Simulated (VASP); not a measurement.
A convergence study with VASP on Mg (space group no. 194 when undisturbed): a few settings are varied, all else stays as given below, so the limit is that of these other settings. One atom is moved off its site, so that forces are finite. E is the energy extrapolated to zero smearing. The k-mesh is held fixed, and the smallest widths are finer than its level spacing in this metal, so small drifts of the force there can come from the mesh and aren't a converged limit.

```
Mg
1.0
    1.60018    -2.77160     0.00000
    1.60018     2.77160     0.00000
    0.00000     0.00000     5.19437
Mg
2
Direct
  0.33333   0.66667   0.25963
  0.66667   0.33333   0.75000
```

Computed with LDA (Ceperley-Alder, Perdew-Zunger), VASP's LDA PAW potentials (set 64) (plane waves; VASP). The last row used: 300 eV cut-off, 20×20×12 Γ-centred mesh, Gaussian smearing of 0.010 eV, potentials Mg.

```json
[
 {"setting": "SIGMA = 1.0", "E (eV/atom)": "-1.7937", "pressure (GPa)": "-1.97", "largest force (eV/Å)": "0.118", "irreducible k-points": "473"},
 {"setting": "SIGMA = 0.5", "E (eV/atom)": "-1.7950", "pressure (GPa)": "-2.37", "largest force (eV/Å)": "0.118", "irreducible k-points": "473"},
 {"setting": "SIGMA = 0.3", "E (eV/atom)": "-1.7952", "pressure (GPa)": "-2.46", "largest force (eV/Å)": "0.118", "irreducible k-points": "473"},
 {"setting": "SIGMA = 0.2", "E (eV/atom)": "-1.7953", "pressure (GPa)": "-2.49", "largest force (eV/Å)": "0.119", "irreducible k-points": "473"},
 {"setting": "SIGMA = 0.1", "E (eV/atom)": "-1.7953", "pressure (GPa)": "-2.49", "largest force (eV/Å)": "0.120", "irreducible k-points": "473"},
 {"setting": "SIGMA = 0.05", "E (eV/atom)": "-1.7953", "pressure (GPa)": "-2.49", "largest force (eV/Å)": "0.121", "irreducible k-points": "473"},
 {"setting": "SIGMA = 0.02", "E (eV/atom)": "-1.7952", "pressure (GPa)": "-2.50", "largest force (eV/Å)": "?", "irreducible k-points": "473"},
 {"setting": "SIGMA = 0.01", "E (eV/atom)": "-1.7952", "pressure (GPa)": "-2.50", "largest force (eV/Å)": "?", "irreducible k-points": "473"}
]
```

Q: Fill in the missing entries.

A: 
- SIGMA = 0.02, largest force (eV/Å): 0.122
- SIGMA = 0.01, largest force (eV/Å): 0.123

Left out are rungs that failed or repeat a setting and relaxations that didn't move; long series are thinned to 24 rows.

The structure is a typed Mg crystal (space group no. 194). The cell was not relaxed at this level, it is distorted from the ideal structure.
